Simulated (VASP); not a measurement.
Computed with PBE GGA, VASP's PBE PAW potentials (set 64) (plane waves; VASP 6.6.1).

A VASP calculation is set up with these files.

File KPOINTS:
```
kpoints
0
G
 1 1 1
0 0 0
```

**POSCAR**
```
Ga32As33
1.0
 11.5222104216   0.0000000000   0.0000000000
  0.0000000000  11.5222104216   0.0000000000
  0.0000000000   0.0000000000  11.5222104216
Ga As
32 33
Cartesian
  5.7611052108   0.0000000000   0.0000000000
  8.6416578162   2.8805526054   0.0000000000
  8.6416578162   0.0000000000   2.8805526054
  0.0000000000   0.0000000000   0.0000000000
  2.8805526054   2.8805526054   0.0000000000
  5.7611052108   5.7611052108   0.0000000000
  8.6416578162   8.6416578162   0.0000000000
  2.8805526054   0.0000000000   2.8805526054
  5.7363324584   2.8366414615   2.9241065608
  8.6416578162   5.7611052108   2.8805526054
  5.7611052108   0.0000000000   5.7611052108
  8.6416578162   2.8805526054   5.7611052108
  8.6416578162   0.0000000000   8.6416578162
  0.0000000000   5.7611052108   0.0000000000
  2.8805526054   8.6416578162   0.0000000000
  0.0000000000   2.8805526054   2.8805526054
  2.8488665267   5.7839767985   2.8925357042
  5.7611052108   8.6416578162   2.8805526054
  0.0000000000   0.0000000000   5.7611052108
  2.9210416528   2.8724179248   5.7664169498
  5.7556897719   5.7330140618   5.8004305150
  8.6416578162   8.6416578162   5.7611052108
  2.8805526054   0.0000000000   8.6416578162
  5.7611052108   2.8805526054   8.6416578162
  8.6416578162   5.7611052108   8.6416578162
  0.0000000000   8.6416578162   2.8805526054
  0.0000000000   5.7611052108   5.7611052108
  2.8805526054   8.6416578162   5.7611052108
  0.0000000000   2.8805526054   8.6416578162
  2.8805526054   5.7611052108   8.6416578162
  5.7611052108   8.6416578162   8.6416578162
  0.0000000000   8.6416578162   8.6416578162
  7.2013815135   1.4402763027   1.4402763027
 10.0819341189   4.3208289081   1.4402763027
 10.0819341189   1.4402763027   4.3208289081
  1.4402763027   1.4402763027   1.4402763027
  4.3093758309   4.3040525697   1.4416244013
  7.2013815135   7.2013815135   1.4402763027
 10.0819341189  10.0819341189   1.4402763027
  4.2775860524   1.3925513071   4.2853865888
  7.2061401864   4.3684732482   4.3613409999
 10.0819341189   7.2013815135   4.3208289081
  7.2013815135   1.4402763027   7.2013815135
 10.0819341189   4.3208289081   7.2013815135
 10.0819341189   1.4402763027  10.0819341189
  1.4402763027   7.2013815135   1.4402763027
  4.3208289081  10.0819341189   1.4402763027
  1.4522709237   4.2969087993   4.3386537676
  4.3316136971   7.2208425269   4.3249423372
  7.2013815135  10.0819341189   4.3208289081
  1.4402763027   1.4402763027   7.2013815135
  4.3332037621   4.3685884703   7.2182615518
  7.2013815135   7.2013815135   7.2013815135
 10.0819341189  10.0819341189   7.2013815135
  4.3208289081   1.4402763027  10.0819341189
  7.2013815135   4.3208289081  10.0819341189
 10.0819341189   7.2013815135  10.0819341189
  1.4402763027  10.0819341189   4.3208289081
  1.4402763027   7.2013815135   7.2013815135
  4.3208289081  10.0819341189   7.2013815135
  1.4402763027   4.3208289081  10.0819341189
  4.3208289081   7.2013815135  10.0819341189
  7.2013815135  10.0819341189  10.0819341189
  1.4402763027  10.0819341189  10.0819341189
  4.3333189842   4.3490928903   4.3252880035
```

### INCAR
```
ALGO  =  Fast
EDIFF  =  1E-5
EDIFFG  =  -0.03
ENCUT  =  400
GGA  =  PE
IBRION  =  2
ISIF  =  2
ISMEAR  =  0
ISYM  =  0
LASPH  =  .TRUE.
LCHARG  =  .FALSE.
LMAXMIX  =  4
LREAL  =  Auto
LWAVE  =  .TRUE.
NELECT  =  264.0
NELM  =  100
NELMIN  =  4
NSW  =  60
PREC  =  Normal
SIGMA  =  0.05
SYSTEM  =  Ga32As33
```

POTCAR, in this order: Ga As (PBE.64 set). Program: vasp_gam.

Q: What will the output report for the largest plane-wave count and the FFT grid (NGX, NGY, NGZ)?

A: 
```yaml
largest_plane_wave_count: 13913
FFT grid (NGX, NGY, NGZ): 56 × 56 × 56
```

The cell is a supercell with a defect, built from GaAs (zinc blende): As_i, charge -3. The run is not spin-polarised, so no state with unpaired spins was tried.
